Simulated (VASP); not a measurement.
Calculation: modified Becke-Johnson potential (mBJ), VASP's PBE PAW potentials (set 64) (plane waves; VASP).

The input files of a VASP run:

File KPOINTS_OPT:
```
k-points along high-symmetry lines
15
Line-mode
Reciprocal
  0.000000   0.000000   0.000000 ! GAMMA
  0.500000   0.500000   0.000000 ! S

  0.000000   0.000000   0.000000 ! GAMMA
  0.000000   0.000000   0.500000 ! Z

  0.000000   0.000000   0.000000 ! GAMMA
  0.500000   0.000000   0.000000 ! X

  0.000000   0.000000   0.000000 ! GAMMA
  0.000000   0.500000   0.000000 ! Y

  0.000000   0.000000   0.000000 ! GAMMA
  0.500000   0.000000   0.500000 ! U

  0.000000   0.000000   0.000000 ! GAMMA
  0.000000   0.500000   0.500000 ! T

  0.500000   0.500000   0.000000 ! S
  0.500000   0.500000   0.500000 ! R

  0.000000   0.000000   0.500000 ! Z
  0.500000   0.500000   0.500000 ! R
```

File POSCAR:
```
Si
1
    3.9308441460     0.0000000000     0.0000000000
    0.0000000000     3.9308441460     0.0000000000
    0.0000000000     0.0000000000     5.3283813201
Si
4
Direct
  0.0000000000   0.0000000000   0.0000000000
  0.5000000000   0.0000000000   0.2500000000
  0.5000000000   0.5000000000   0.5000000000
  0.0000000000   0.5000000000   0.7500000000
```

### KPOINTS
```
Automatic
0
gamma
 6 6 4
0 0 0
```

**INCAR**
```
SYSTEM = Si
PREC = Accurate; ENCUT = 400; LREAL = .FALSE.
LASPH = .TRUE.
EDIFF = 1E-6; NELM = 200; ALGO = Normal
LMIXTAU = .TRUE.
ISMEAR = 0; SIGMA = 0.05
METAGGA = MBJ
ISIF = 0
LWAVE = .FALSE.; LCHARG = .FALSE.; LORBIT = 11
```

POTCAR, in this order: Si (PBE.64 set). Program: vasp_std. Read from the step before: WAVECAR.

Output of the run:

### OSZICAR
```
       N       E                     dE             d eps       ncg     rms          rms(c)
DAV:   1     0.958678628864E+02    0.95868E+02   -0.41410E+00   720   0.208E+01    0.385E+00
DAV:   2     0.960754619868E+02    0.20760E+00   -0.53266E-01   736   0.621E+00    0.227E+00
DAV:   3     0.965627094031E+02    0.48725E+00   -0.35841E-02   880   0.154E+00    0.976E-01
DAV:   4     0.969964289527E+02    0.43372E+00   -0.73743E-02   732   0.214E+00    0.298E-01
DAV:   5     0.970149915677E+02    0.18563E-01   -0.56118E-02   728   0.194E+00    0.192E-01
DAV:   6     0.970481454624E+02    0.33154E-01   -0.17080E-02   728   0.105E+00    0.143E-01
DAV:   7     0.971286689877E+02    0.80524E-01   -0.22213E-03   788   0.460E-01    0.376E-02
DAV:   8     0.971196815123E+02   -0.89875E-02   -0.28961E-03   728   0.449E-01    0.603E-02
DAV:   9     0.971560964424E+02    0.36415E-01   -0.79559E-04   740   0.223E-01    0.389E-02
DAV:  10     0.971373985662E+02   -0.18698E-01   -0.62818E-04   748   0.177E-01    0.316E-02
DAV:  11     0.971495635067E+02    0.12165E-01   -0.77801E-05   780   0.640E-02    0.366E-03
DAV:  12     0.971434280827E+02   -0.61354E-02   -0.31167E-05   752   0.435E-02    0.154E-02
DAV:  13     0.971481474623E+02    0.47194E-02   -0.10030E-05   772   0.223E-02    0.223E-03
DAV:  14     0.971488543261E+02    0.70686E-03   -0.41243E-06   764   0.143E-02    0.271E-03
DAV:  15     0.971491545365E+02    0.30021E-03   -0.72556E-08   400   0.223E-03    0.220E-03
DAV:  16     0.971498557617E+02    0.70123E-03   -0.46320E-08   392   0.180E-03    0.760E-04
DAV:  17     0.971500845054E+02    0.22874E-03   -0.42345E-08   396   0.187E-03    0.484E-04
DAV:  18     0.971502103252E+02    0.12582E-03   -0.74367E-09   380   0.777E-04    0.337E-04
DAV:  19     0.971502264852E+02    0.16160E-04   -0.23625E-09   372   0.418E-04    0.352E-04
DAV:  20     0.971502327376E+02    0.62524E-05   -0.43854E-10   372   0.180E-04    0.330E-04
DAV:  21     0.971502595283E+02    0.26791E-04   -0.19803E-10   372   0.116E-04    0.278E-04
DAV:  22     0.971504437584E+02    0.18423E-03   -0.12596E-09   372   0.303E-04    0.137E-04
DAV:  23     0.971504268853E+02   -0.16873E-04   -0.24195E-09   368   0.428E-04    0.652E-05
DAV:  24     0.971504346014E+02    0.77161E-05   -0.20976E-10   372   0.114E-04    0.703E-05
DAV:  25     0.971504173439E+02   -0.17258E-04   -0.23112E-11   364   0.519E-05    0.278E-05
DAV:  26     0.971504142484E+02   -0.30955E-05   -0.53773E-11   372   0.572E-05    0.270E-05
DAV:  27     0.971503968450E+02   -0.17403E-04   -0.18178E-11   372   0.313E-05    0.115E-05
DAV:  28     0.971504014161E+02    0.45711E-05   -0.30696E-11   372   0.450E-05    0.319E-06
DAV:  29     0.971503992204E+02   -0.21956E-05   -0.72567E-12   372   0.138E-05    0.228E-06
DAV:  30     0.971504000041E+02    0.78370E-06   -0.25717E-12   372   0.640E-06
   1 F= 0.97150400E+02 E0= 0.97150400E+02  d E =-.139051E-11
       N       E                     dE             ncg
       N       E                     dE             ncg
       N       E                     dE             ncg
       N       E                     dE             ncg
```

**OUTCAR**
```
------------------------ aborting loop because EDIFF is reached ----------------------------------------
  volume of cell :       82.33
      direct lattice vectors                 reciprocal lattice vectors
     3.930844146  0.000000000  0.000000000     0.254398283  0.000000000  0.000000000
     0.000000000  3.930844146  0.000000000     0.000000000  0.254398283  0.000000000
     0.000000000  0.000000000  5.328381320     0.000000000  0.000000000  0.187674256
 POSITION                                       TOTAL-FORCE (eV/Angst)
 -----------------------------------------------------------------------------------
      0.00000      0.00000      0.00000         0.000000     -0.000000     -0.000000
      1.96542      0.00000      1.33210        -0.000000      0.000000      0.000000
      1.96542      1.96542      2.66419        -0.000000      0.000000     -0.000000
      0.00000      1.96542      3.99629        -0.000000      0.000000      0.000000
 -----------------------------------------------------------------------------------
    total drift:                               -0.000000      0.000000      0.000000
  FREE ENERGIE OF THE ION-ELECTRON SYSTEM (eV)
  ---------------------------------------------------
  free  energy   TOTEN  =        97.1504000041 eV

  energy  without entropy=       97.1504000041  energy(sigma->0) =       97.15040000

     CMBJ =    1.0000

     CMBJA=   -0.0120

     CMBJB=    1.0230

     CMBJE=    0.5000

    CMBJ =    1.1306

 total charge

# of ion       s       p       d       tot
------------------------------------------
    1        0.667   0.904   0.000   1.571
    2        0.667   0.904   0.000   1.571
    3        0.667   0.904   0.000   1.571
    4        0.667   0.904   0.000   1.571
--------------------------------------------------
tot          2.668   3.615   0.000   6.282
```
(Selected blocks of OUTCAR.)

File OUTCAR:
```
 val. band max:        5.2848076236   @ k =   0.0000   0.0000   0.0000

 cond. band min:       6.1594944402   @ k =   0.0000   0.0000   0.2500


 Fermi energy:         5.5013915564

 k-point     1 :       0.0000    0.0000    0.0000
  band No.  band energies     occupation
      1      -6.5062      2.00000
      2      -2.3246      2.00000
      3      -2.3246      2.00000
      4       2.2114      2.00000
      5       2.2114      2.00000
      6       4.9711      2.00000
      7       4.9711      2.00000
      8       5.2848      2.00000
      9       6.3233      0.00000
     10       6.3233      0.00000
     11       8.1614      0.00000
     12       8.3219      0.00000

 k-point     2 :       0.1667    0.0000    0.0000
  band No.  band energies     occupation
      1      -6.2769      2.00000
      2      -2.5351      2.00000
      3      -2.0735      2.00000
      4       1.4910      2.00000
      5       2.3925      2.00000
      6       3.5839      2.00000
      7       4.5192      2.00000
      8       4.8324      2.00000
      9       6.5329      0.00000
     10       7.9463      0.00000
     11       8.4693      0.00000
     12       8.5686      0.00000

 k-point     3 :       0.3333    0.0000    0.0000
  band No.  band energies     occupation
      1      -5.6057      2.00000
      2      -3.3662      2.00000
      3      -1.3244      2.00000
      4       1.1511      2.00000
      5       1.5876      2.00000
      6       2.9050      2.00000
      7       3.0928      2.00000
      8       4.3683      2.00000
      9       7.1269      0.00000
     10       8.5118      0.00000
     11       9.3064      0.00000
     12       9.5804      0.00000

 k-point     4 :       0.5000    0.0000    0.0000
  band No.  band energies     occupation
      1      -4.5629      2.00000
      2      -4.5629      2.00000
      3      -0.0918      2.00000
      4      -0.0918      2.00000
      5       1.8292      2.00000
      6       1.8292      2.00000
...
```

mBJ is a potential without an energy functional, so only the levels count.

The compound is Si in the diamond structure. This cell is a film held at an in-plane strain of +2 % and +2 %.
